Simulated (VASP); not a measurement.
All values below come from HSE06 screened hybrid, VASP's PBE PAW potentials (set 64) (plane waves; VASP).

VASP ran on this input.

### INCAR
```
# general
SYSTEM  =SnC62
PREC    =Normal
ENCUT   =400   # plane-wave cut-off (eV)
LREAL   =Auto
LASPH   =.TRUE.
ISYM    =0
NELECT  =251.0

# electronic loop
EDIFF   =1E-5   # SCF stop (eV)
NELM    =50
NELMIN  =4
ALGO    =Normal   # blocked Davidson
LMAXMIX =4

# smearing
ISMEAR  =0   # Gaussian
SIGMA   =0.05

# functional
GGA     =PE   # PBE
LHFCALC =.TRUE.
AEXX    =0.25
HFSCREEN=0.2   # 1/Angstrom
PRECFOCK=Fast

# spin
ISPIN   =2
MAGMOM  =63*0.0476
NUPDOWN =3

# ions
ISIF    =0

# output
LWAVE   =.FALSE.
LCHARG  =.FALSE.
LORBIT  =10
```

### POSCAR
```
SnC62
1
    7.1465551589     0.0000000000     0.0000000000
    0.0000000000     7.1465551589     0.0000000000
    0.0000000000     0.0000000000     7.1465551589
C Sn
62 1
Direct
  0.4981553166   0.0001320203   0.0006937358
  0.6213531949   0.1268229909   0.1273830690
  0.7466236320   0.2531444299   0.0041476180
  0.8729650941   0.3783837058   0.1273666942
  0.7466258104   0.0035933135   0.2537255382
  0.8729543543   0.1268003394   0.3790144727
  0.9977058222   0.0020352552   0.0026373614
  0.1219546703   0.1258358525   0.1264104879
  0.2446860530   0.2504990998   0.9997056897
  0.3688975708   0.3730654049   0.1206704903
  0.4984301526   0.5013167117   0.0007065792
  0.6266767048   0.6308287324   0.1206707018
  0.7492436764   0.7550742068   0.9997003972
  0.8739128859   0.8777881231   0.1264275856
  0.2446871131   0.9991382784   0.2510472830
  0.3689332060   0.1201098375   0.3736327709
  0.4797562350   0.2381214377   0.2386561528
  0.7616445111   0.5200142282   0.2386505449
  0.8796186234   0.6308188115   0.3736269874
  0.4984504672   0.0001652775   0.5019042564
  0.6266900620   0.1200732532   0.6314321713
  0.7616464947   0.2380862547   0.5206326260
  0.8796496043   0.3730456798   0.6314123879
  0.7492847859   0.9990921032   0.7556415500
  0.8739506370   0.1258080360   0.8784017475
  0.9996498100   0.5016063993   0.0007092318
  0.1223677936   0.6260441763   0.1219524490
  0.2491045809   0.7506502848   0.9991918917
  0.3736997747   0.8773886759   0.1219588984
  0.9961617343   0.2531615856   0.2537111159
  0.1232748472   0.3751853025   0.3757186511
  0.2432934174   0.5034806947   0.2461915200
  0.3612163913   0.6385283445   0.3568863773
  0.4962793037   0.7564646233   0.2462023423
  0.6245854845   0.8764943526   0.3757300122
  0.9996090710   0.0001377112   0.5021852178
  0.1223996603   0.1214002046   0.6266103501
  0.2433052404   0.2456812018   0.5039847711
  0.3612282997   0.3562885554   0.6390777630
  0.6434497518   0.6385198829   0.6390795655
  0.7541217262   0.7564799335   0.5039828479
  0.8783512210   0.8773619118   0.6266179434
  0.2491361660   0.9986537962   0.7512014876
  0.3737083057   0.1213845254   0.8779527015
  0.4963215907   0.2456340047   0.7570010064
  0.6246154513   0.3751500819   0.8770481964
  0.7541225495   0.5034483951   0.7570066124
  0.8783502546   0.6260403820   0.8779431951
  0.0006130897   0.7550722194   0.2510536104
  0.1233280648   0.8764270580   0.3755002208
  0.9995950873   0.5013226238   0.5018761803
  0.1268299769   0.6232671731   0.6238254523
  0.2500198405   0.7497212541   0.4985413354
  0.3764600245   0.8729192454   0.6238429132
  0.0006409297   0.2504714210   0.7556387099
  0.1233679302   0.3749112840   0.8769610597
  0.2500500456   0.4980129377   0.7502862961
  0.3764732576   0.6232762690   0.8734695356
  0.5017480344   0.7497242253   0.7502624119
  0.6248101325   0.8763704821   0.8769676198
  0.0011311764   0.7506216938   0.7511951433
  0.1253879033   0.8743959400   0.8749348356
  0.5613844028   0.4383907635   0.4389986289
```

**KPOINTS**
```
Automatic mesh
0
Gamma
 1 1 1
```

POTCAR, in this order: C Sn (PBE.64 set). Program: vasp_gam. Read from the step before: WAVECAR.

The cell is charged, with a uniform compensating background. NUPDOWN holds its total moment at 3 μB, a high-spin state that needn't be the ground state. The supercell is sampled at Γ alone, which is coarse: total energies, pressure and levels can be off, energies of defects by several tenths of an eV.

Task: Estimate the energy per atom (σ→0), largest force.

Result: 
```
Property                        Result
---------------------  ---------------
energy per atom (σ→0)  -10.388 eV/atom
largest force          0.00742 Ry/bohr
```

### OSZICAR
```
...
DAV:   4    -0.654419068099E+03    0.48376E-02   -0.47055E-03   706   0.177E-01    0.716E-01
DAV:   5    -0.654417714918E+03    0.13532E-02   -0.11363E-03   698   0.901E-02    0.383E-01
DAV:   6    -0.654417317833E+03    0.39708E-03   -0.26830E-04   706   0.450E-02    0.207E-01
DAV:   7    -0.654417199004E+03    0.11883E-03   -0.67123E-05   690   0.233E-02    0.112E-01
DAV:   8    -0.654417163047E+03    0.35957E-04   -0.16054E-05   428   0.121E-02    0.624E-02
DAV:   9    -0.654417152621E+03    0.10426E-04   -0.67146E-06   394   0.847E-03    0.331E-02
DAV:  10    -0.654417149947E+03    0.26746E-05   -0.16412E-06   378   0.410E-03
   1 F= -.65441715E+03 E0= -.65441715E+03  d E =-.196805E-17  mag=     3.0000
```

The cell is a supercell with a defect, built from C (diamond): Sn_C-vac_C, charge +1. The cell's shape comes from a PBE relaxation.
